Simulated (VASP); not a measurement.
Here is the system:

```
CELL_PARAMETERS angstrom
      4.19510     0.00000     0.00000
      0.00000     4.19510     0.00000
      0.00000     0.00000     4.19510
ATOMIC_POSITIONS crystal
  Rb 0.50000 0.50000 0.50000
  Au 0.00000 0.00000 0.00000
```

These are PBE GGA, VASP's PBE PAW potentials (set 64) (plane waves; VASP) values and carry that method's errors. Numerical set-up: 400 eV cut-off, 6×6×6 Γ-centred mesh, Gaussian smearing of 0.050 eV, potentials Rb_sv Au.

Problem. What does the run give for the energy per atom (σ→0)?

Solution. 
```json
{
 "energy per atom (σ→0)": "-2.353 eV/atom"
}
```

Only differences to runs with the same potentials and settings are physical.

The structure comes from a computed database's RbAu entry (Pm-3m); how it stands against other phases isn't given here. It was relaxed first, which changed the volume by +7 %.
